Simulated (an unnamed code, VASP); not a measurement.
# Zn (Zn strained to the junction's net) in two plane-wave programs

Aim: how closely do two programs agree when they are given the same cell, functional and k mesh? The structure shown is the end of the unnamed-code relaxation below.

Calculated with the unnamed code; plane waves, with VASP 6.6.1 beside it; PBE.

## (1) Set-up

The structure is hexagonal, space group P6_3/mmc (No. 194). Conventional cell: a = 2.726 Å, b = 2.726 Å, c = 4.604 Å, α = 90.00°, β = 90.00°, γ = 120.00°. Zn has 12 Zn at 2.73 to 2.79 Å nearest.

As a file:

```cif
data_structure
_symmetry_space_group_name_H-M 'P 1'
_symmetry_Int_Tables_number 1
_cell_length_a 2.7260
_cell_length_b 2.7260
_cell_length_c 4.6036
_cell_angle_alpha 90.000
_cell_angle_beta 90.000
_cell_angle_gamma 120.000
_cell_volume 29.63
loop_
_atom_site_label
_atom_site_type_symbol
_atom_site_fract_x
_atom_site_fract_y
_atom_site_fract_z
_atom_site_occupancy
Zn1 Zn 0.00000 0.00000 0.00000 1
Zn2 Zn 0.33333 0.66667 0.50000 1
```

## (2) the unnamed code: relaxation, PBE

The unnamed code runs on its default PAW (the set named soft_2) files.

This run makes the geometry at which the two programs are then compared.

input.yaml reads:

```yaml
crystal:
  lattice:
    - [2.726, 0.0, 0.0]
    - [-1.363, 2.3607852507, 0.0]
    - [0.0, 0.0, 4.8640263158]
  atoms:
    - { symbol: Zn, position: [0.0, 0.0, 0.0] }
    - { symbol: Zn, position: [0.3333333333, 0.6666666667, 0.5] }
kpoints:
  mp_grid: { grid: [18, 18, 6] }
scf:
  occupations: { method: fermi_dirac, width: 0.1 }
  max_iter: 150
hamiltonian:
  xc: pbe
relax:
  f_tol: 0.01
  max_steps: 40
  cell: { fix: [a, b, angles] }
```

Run with:

```console
dft run input.yaml --threads 4 --pin off --max-ram 10240MiB --backend cpu --events-out ev --progress --plain --runs-dir out
```

Numbers of over 12 decimals in the logs are rounded to 6 here.

Log:

```text
Engine: dft, aarch64-unknown-linux-gnu
Pseudopotentials: kind: paw
Pseudopotential: Zn, paw, valence charge 12, recommended cutoff 420 eV (normal), Zn.paw
Functional definition: PBE
  parameter kappa = 0.804
  parameter beta = 0.066725
  exchange = pbe_x(kappa = kappa, mu = beta*pi^2/3)
  correlation = pbe_c(beta = beta)
Crystal: 2 atoms, lattice volume = 31.302 Å³
Basis set: ecut = 420 eV, 635 PW (Γ), exchange–correlation on 40×40×72 points (8 copies of the dense FFT grid, shifted against one another)
Bands: 16, of which v1, the nominal top of the filled ones, is band 12 counted from 1 (11 counted from 0)
Symmetry: 24 space group operations
Space group: P63/mmc (ITA 194), of the structure as read, at distance tolerance 3.2e-5 Å
k-points: 148 of 1944
Non-local potential: Zn, projectors of the file, l = 0: 2, l = 1: 2, l = 2: 3, l = 3: 1
PAW form: soft (Blöchl's): semilocal exchange-correlation on the pseudo side does not see the compensation charge
PAW one-centre angular grid: Zn, 590 points (default); XC on 64 Gauss nodes
Initial density: superposition of atomic densities (neutral atoms: chi_scale 0, normalization atom), corrected by the library's trained network
Initial wavefunctions: pseudopotential atomic-orbital guess
Functional: x = pbe(κ = 0.804, μ = 0.219515), c = pbe(β = 0.066725)
SCF iter   1: F=—  HF=-6638.039920 eV  |F-HF|=—  |Δ(HF+E_count)|=         —  Δρ=1.45e-3  dr2=3.70e-4  ethr=1.77e-3  ⟨swp⟩=5.0  Hψ=11613  notcnv=0
preconditioner: auto → none  [metal: Δε(μ)=0.044 eV  Ē_g=12.832 eV  σ=0.100 eV  W_gap=0.11  n_scr=4 (ndim 8)  ℏωp=32.5 eV  f_vac=0.000  D(μ)=0.67/eV (n_scr^D=2)  sad-step TF]
SCF iter   2: F=—  HF=-6638.039850 eV  |F-HF|=—  |Δ(HF+E_count)|=   7.00e-5  Δρ=9.26e-4  dr2=1.17e-4  ethr=1.54e-6  ⟨swp⟩=2.1  Hψ=5332  notcnv=0
SCF iter   3: F=—  HF=-6638.039807 eV  |F-HF|=—  |Δ(HF+E_count)|=   4.35e-5  Δρ=3.92e-4  dr2=1.82e-5  ethr=4.87e-7  ⟨swp⟩=2.0  Hψ=3919  notcnv=0
SCF iter   4: F=—  HF=-6638.039837 eV  |F-HF|=—  |Δ(HF+E_count)|=   2.99e-5  Δρ=1.09e-4  dr2=1.99e-6  ethr=7.59e-8  ⟨swp⟩=2.0  Hψ=4160  notcnv=0
iter 5 did not close the SCF: its close was put off for the readings that it lacked (scf_convergence_deferred on its scf_iter line)
SCF iter   5: F=-6638.039837 eV  HF=-6638.039837 eV  |F-HF|=7.38e-8  |Δ(HF+E_count)|=   3.21e-7  Δρ=1.98e-5  dr2=7.27e-8  ethr=8.28e-9  ⟨swp⟩=2.0  Hψ=4129  notcnv=0
SCF iter   6: F=-6638.039837 eV  HF=-6638.039837 eV  |F-HF|=2.36e-10  |Δ(HF+E_count)|=  7.44e-10  Δρ=1.13e-6  dr2=2.45e-10  ethr=3.03e-10  ⟨swp⟩=2.8  Hψ=9772  notcnv=0
SCF 1 converged in 6 iterations: F = -6638.039837 eV  dr2 = 2.45e-10
  greatest PAW one-centre occupation: 0.981 electrons in one spin orbital (limit 2), on the Zn atom at site 1 (counted from 0), in its partial waves of l = 2
relax step   1: F+E_penalty+E_count = -6638.03983717 eV  Δ(F+E_penalty+E_count) = +0.000e0 eV  max|allowed force component| = 3.331e-16 eV/Å  Δτ_max = 0.0000 Å  P = -2.587 GPa  Ω = 31.302 Å³  fix = [a, b, alpha, beta, gamma]  reactions: a -3.419, b -3.419 GPa  (6 SCF iters, dr2 threshold 1.00e-7 eV, accepted)
[...]
relax step   2: F+E_penalty+E_count = -6638.04108774 eV  Δ(F+E_penalty+E_count) = -1.251e-3 eV  max|allowed force component| = 2.961e-16 eV/Å  Δτ_max = 0.0000 Å  P = -2.269 GPa  Ω = 31.106 Å³  energy of the carried Pulay correction = +1.412e-4 eV  fix = [a, b, alpha, beta, gamma]  reactions: a -2.958, b -2.958 GPa  (4 SCF iters, dr2 threshold 2.00e-7 eV, accepted)
[...]
relax step   3: F+E_penalty+E_count = -6638.04942201 eV  Δ(F+E_penalty+E_count) = -8.334e-3 eV  max|allowed force component| = 1.203e-16 eV/Å  Δτ_max = 0.0000 Å  P = +0.733 GPa  Ω = 29.580 Å³  energy of the carried Pulay correction = +1.269e-3 eV  fix = [a, b, alpha, beta, gamma]  reactions: a +1.033, b +1.033 GPa  (6 SCF iters, dr2 threshold 2.00e-7 eV, accepted)
[...]
relax step   4: F+E_penalty+E_count = -6638.04932795 eV  Δ(F+E_penalty+E_count) = +9.406e-5 eV  max|allowed force component| = 1.480e-16 eV/Å  Δτ_max = 0.0000 Å  P = +0.481 GPa  Ω = 29.686 Å³  energy of the carried Pulay correction = +1.189e-3 eV  fix = [a, b, alpha, beta, gamma]  (4 SCF iters, dr2 threshold 4.47e-8 eV, rejected (line search))
[...]
relax step   5: F+E_penalty+E_count = -6638.04940540 eV  Δ(F+E_penalty+E_count) = +1.661e-5 eV  max|allowed force component| = 2.961e-16 eV/Å  Δτ_max = 0.0000 Å  P = +0.621 GPa  Ω = 29.627 Å³  energy of the carried Pulay correction = +1.234e-3 eV  fix = [a, b, alpha, beta, gamma]  reactions: a +0.934, b +0.934 GPa  (6 SCF iters, accepted)
[...]
relax step   6: F+E_penalty+E_count = -6638.04835519 eV  Δ(F+E_penalty+E_count) = +1.050e-3 eV  max|allowed force component| = 2.683e-16 eV/Å  Δτ_max = 0.0000 Å  P = +0.600 GPa  Ω = 29.627 Å³  fix = [a, b, alpha, beta, gamma]  reactions: a +0.922, b +0.922 GPa  stress off target by 4.61e-2 GPa on what of the cell is left free  SCF on the basis re-selected at this cell (its energy is not comparable with the rows above)  (6 SCF iters)
basis re-selected at this cell: Δ(F+E_penalty+E_count) = +1.050e-3 eV, ΔP = -0.022 GPa vs the last step (what re-selecting the basis moved, of the pressure what is left beyond the Pulay correction that the steps carried, after the strain that the cell walked since its last selection, with what the two solves' SCF thresholds leave and, on support functions, any second-order correction that the steps lacked; it is no measure of the basis error at this ecutwfc). The dense FFT grid was sized anew with the basis: this SCF ran on 20×20×32 points, the steps before it on 20×20×36, so part of this shift can come from that change (see relax.cell in the input reference). [rest of the remark cut]
SCF converged after 6 iterations
Free energy (F): -6638.048355 eV
Harris-Foulkes:  -6638.048355 eV  (|F-HF|=0.00e0)
Internal energy: -6638.031077 eV  (E = F + TS)
E sigma→0 (E₀):  -6638.039716 eV
Entropy (-TS):   -0.017278 eV (-8.639 meV/atom)
Fermi energy:    11.571522 eV
--- Per-component energies (eV) ---
  E_band       = 106.289543
  E_kinetic    = 262.227055
  E_local      = -3028.020170  (includes V_loc(G=0)·N_el)
  E_nonlocal   = 1221.136033
  E_hartree    = 1269.970931
  E_xc         = -275.620243
  E_vxc        = -105.511392  (∫ρ·V_xc dr)
  E_paw        = -3649.611620  (= ΣΔE_a)
  E_vpaw       = -783.483156  (= ΣTr[D̂ρ^β])
  E_aug_tail   = -0.000688  (compensation charges beyond the density's cutoff)
  E_ewald      = -2438.112374
  E_smearing   = -0.017278  (= −TS)
  E_closure    = 0.000000  (closes the sum)
  Σ components = -6638.048355   (vs F -6638.048355, Δ=0.00e0)
--- Forces (eV/Å), atoms counted from 1 ---
  atom   1  Zn     0.00000000    -0.00000000     0.00000000
  atom   2  Zn     0.00000000     0.00000000     0.00000000
  max |Σ_I F_I| component: 1.85e-17 eV/Å
--- Stress (GPa, compression-positive) ---
        0.922420       0.000000       0.000000
        0.000000       0.922420       0.000000
        0.000000       0.000000      -0.046148
  P = ⅓ Tr σ = 0.5996 GPa (5.996 kbar)
--- Relaxed structure (5 steps of the walk, 4 accepted, 1 SCFs on fresh bases) ---
  F+E_penalty+E_count = -6638.04835519 eV   max|allowed force component| = 2.683e-16 eV/Å   (the final SCF, on the basis selected at the relaxed cell)
  cell:  # Å, volume = 29.6268 Å³
    - [2.726000, 0, 0.0]
    - [-1.363000, 2.360785, 0.0]
    - [0.0, 0.0, 4.603645]
  atoms:
    - { symbol: Zn, position: [9.25185853962003e-18, -5.08852219630634e-17, 0.0] }
    - { symbol: Zn, position: [0.333333, 0.666667, 0.5] }
```

Wall time 6.2 s (4 threads of Arm Neoverse V1, shared host); peak memory 0.37 GiB.

Reading the cycles: dr2 is the Hartree energy of the density residual (eV), the measure of convergence; HF is the Harris–Foulkes estimate of the energy, which meets the free energy F at convergence.

## (3) VASP: single point, PBE

The same cell, functional, mesh and smearing now go to VASP, with its own data sets.

Lines of VASP's logs that name or quote its potential files are left out.

INCAR reads:

```
SYSTEM = Zn
PREC = Accurate
ENCUT = 500
EDIFF = 1E-06
NELM = 120
ISMEAR = -1
SIGMA = 0.1
LREAL = .FALSE.
ALGO = Normal
GGA = PE
NBANDS = 18
LORBIT = 11
LWAVE = .FALSE.
LCHARG = .FALSE.
ISIF = 2
LASPH = .TRUE.
GGA_COMPAT = .FALSE.
```

POSCAR reads:

```
Zn
1.0
    2.7260000000      0.0000000000      0.0000000000
   -1.3630000000      2.3607852507      0.0000000000
    0.0000000000      0.0000000000      4.6036454944
Zn
2
Direct
    0.0000000000      0.0000000000      0.0000000000
    0.3333333333      0.6666666667      0.5000000000
```

KPOINTS reads:

```
Automatic mesh
0
Gamma
18 18 6
0 0 0
```

The projector-augmented-wave data sets are Zn (PBE family, release 64).

Run with:

```console
mpirun -np 1 vasp_std
```

Log:

```text
[banner, memory and clock lines left out]
running    1 mpi-ranks, on    1 nodes
 distrk:  each k-point on    1 cores,    1 groups
 distr:  one band on    1 cores,    1 groups

 POSCAR found type information on POSCAR Zn
 POSCAR found :  1 types and       2 ions
 LDA part: xc-table for (Slater+PW92), standard interpolation
 POSCAR, INCAR and KPOINTS ok, starting setup
 FFT: planning ... GRIDC
 FFT: planning ... GRID_SOFT
 FFT: planning ... GRID
 WAVECAR not read
 entering main loop
       N       E                     dE             d eps       ncg     rms          rms(c)
DAV:   1     0.106328261934E+03    0.10633E+03   -0.12466E+04  5504   0.210E+03
DAV:   2     0.162407931255E+01   -0.10470E+03   -0.10217E+03  5344   0.293E+02
DAV:   3    -0.239982876393E+01   -0.40239E+01   -0.40101E+01  5958   0.664E+01
DAV:   4    -0.242058743702E+01   -0.20759E-01   -0.20754E-01  5940   0.491E+00
DAV:   5    -0.242061483946E+01   -0.27402E-04   -0.27402E-04  5740   0.156E-01    0.417E+00
DAV:   6    -0.221742245761E+01    0.20319E+00   -0.86150E-01  5736   0.199E+01    0.316E+00
DAV:   7    -0.220783490993E+01    0.95875E-02   -0.28733E-02  6670   0.294E+00    0.162E+00
DAV:   8    -0.220317715126E+01    0.46578E-02   -0.16398E-03  7196   0.617E-01    0.447E-02
DAV:   9    -0.220317779466E+01   -0.64340E-06   -0.19039E-04  7404   0.183E-01    0.349E-02
DAV:  10    -0.220318119081E+01   -0.33961E-05   -0.20296E-05  5560   0.503E-02    0.366E-03
DAV:  11    -0.220318095433E+01    0.23648E-06   -0.97199E-08  3020   0.560E-03
   1 F= -.22031810E+01 E0= -.21945389E+01  d E =-.172842E-01
```

Parts of OUTCAR (step 3):

```text
ion  position               nearest neighbor table
   1  0.000  0.000  0.000-   2 2.79   2 2.79   2 2.79   2 2.79   2 2.79   2 2.79
   2  0.333  0.667  0.500-   1 2.79   1 2.79   1 2.79   1 2.79   1 2.79   1 2.79

  LATTYP: Found a hexagonal cell.
 ALAT       =     2.7260000000
 C/A-ratio  =     1.6887914506

 Subroutine GETGRP returns: Found 24 space group operations
 (whereof 12 operations were pure point group operations)

The static configuration has the point symmetry D_3h.
 The point group associated with its full space group is D_6h.

 Found    148 irreducible k-points:

   k-points           NKPTS =    148   k-points in BZ     NKDIM =    148   number of bands    NBANDS=     18

   dimension x,y,z NGX =    20 NGY =   20 NGZ =   36
   dimension x,y,z NGXF=    40 NGYF=   40 NGZF=   72

   ENCUT  =  500.0 eV  36.75 Ry    6.06 a.u.   4.97  4.97  8.39*2*pi/ulx,y,z

   NELECT =      24.0000    total number of electrons

 k-points in reciprocal lattice and weights: Automatic mesh
   0.00000000  0.00000000  0.00000000       0.001
   0.05555556 -0.00000000  0.00000000       0.003
   0.11111111 -0.00000000  0.00000000       0.003
   0.16666667 -0.00000000  0.00000000       0.003
   0.22222222 -0.00000000  0.00000000       0.003
   0.27777778 -0.00000000  0.00000000       0.003
   0.33333333 -0.00000000  0.00000000       0.003
   0.38888889 -0.00000000  0.00000000       0.003
   0.44444444 -0.00000000  0.00000000       0.003
[...]
0.33333333  0.27777778  0.50000000       0.006
   0.33333333  0.33333333  0.50000000       0.001

 average (electrostatic) potential at core
       1 -36.7493       2 -36.7493

 E-fermi :   3.4240

 k-point     1 :       0.0000    0.0000    0.0000
  band No.  band energies     occupation
    ...
      9      -4.1426      2.00000
     10      -3.8089      2.00000
     11      -3.8089      2.00000
     12       0.0395      2.00000
     13       1.4567      2.00000
     14      19.1494      0.00000
     15      19.1494      0.00000
     16      20.6166      0.00000
     17      21.0239      0.00000
     18      21.0549      0.00000

 k-point     2 :       0.0556   -0.0000    0.0000
  band No.  band energies     occupation
    ...
      9      -4.1523      2.00000
     10      -3.8565      2.00000
     11      -3.8058      2.00000
     12       0.1798      2.00000
     13       1.5056      2.00000
     14      17.6181      0.00000
     15      18.3423      0.00000
     16      20.0250      0.00000
     17      20.6947      0.00000
     18      21.8664      0.00000

 k-point     3 :       0.1111   -0.0000    0.0000
  band No.  band energies     occupation
    ...
      9      -4.1790      2.00000
     10      -3.9685      2.00000
     11      -3.7981      2.00000
     12       0.5780      2.00000
     13       1.6576      2.00000
     14      15.1422      0.00000
     15      17.0993      0.00000
     16      19.2330      0.00000
     17      20.8299      0.00000
     18      21.7095      0.00000

  Total        0.2438680      0.2438680      0.0476921      0.0000000     -0.0000000      0.0000000
  in kB       13.1880687     13.1880687      2.5791270      0.0000000     -0.0000000      0.0000000
  external PRESSURE =       9.6517548 kB  Pullay stress =       0.0000000 kB

  energy-cutoff  :      500.00
  volume of cell :       29.63
      direct lattice vectors                 reciprocal lattice vectors
     2.726000000  0.000000000  0.000000000     0.366837858  0.211793936  0.000000000
    -1.363000000  2.360785251  0.000000000     0.000000000  0.423587872  0.000000000
     0.000000000  0.000000000  4.603645494     0.000000000  0.000000000  0.217219158

 POSITION                                       TOTAL-FORCE (eV/Angst)
 -----------------------------------------------------------------------------------
      0.00000      0.00000      0.00000        -0.000000      0.000000      0.000000
     -0.00000      1.57386      2.30182         0.000000      0.000000      0.000000
 -----------------------------------------------------------------------------------
    total drift:                                0.000005     -0.000003     -0.000000

  FREE ENERGIE OF THE ION-ELECTRON SYSTEM (eV)
  ---------------------------------------------------
  free  energy   TOTEN  =        -2.2031809543 eV

  energy  without entropy=       -2.1858967728  energy(sigma->0) =       -2.19453886

 total charge
# of ion       s       p       d       tot
------------------------------------------
    1        0.589   0.452   9.725  10.766
    2        0.589   0.452   9.725  10.766
--------------------------------------------------
tot          1.177   0.905  19.449  21.531

[... 3 further parts left out ...]
```

The run ends at a pressure of 0.97 GPa.

## (4) Side by side

Known differences besides the potentials themselves: the cutoff is 420 eV in the unnamed code and 500 eV in VASP; the unnamed code's pressure holds a Pulay correction, VASP's none. Total energies have different zeros and are not compared.

Both answers:

```csv
quantity,unnamed code,VASP,difference
pressure (GPa),0.60,0.97,-0.37
```

## (5) What came out

| Quantity | Value |
| --- | --- |
| difference in pressure (single point, PBE) | -0.37 GPa |

The difference in pressure is -0.37 GPa (single point, PBE), within the 1 GPa picked in this series as the mark of a large difference. Such differences can come from data sets, numerical settings and the points named under the comparisons, not from the functional's error against experiment.

[Lines on the potential files, build, host, timing and source positions are cut from VASP's logs without a mark.]

[Logs are printed without paths, hosts, clocks, repeated set-up lines and the standing remarks that a program may print on its own settings, such as how far it seeks lower states.]

[Hosts, paths, dates, database ids (printed as entryN), source tags and the programs' standing remarks are cut or masked in the printed files.]

[VASP runs that did not converge can be left out without a line of their own.]
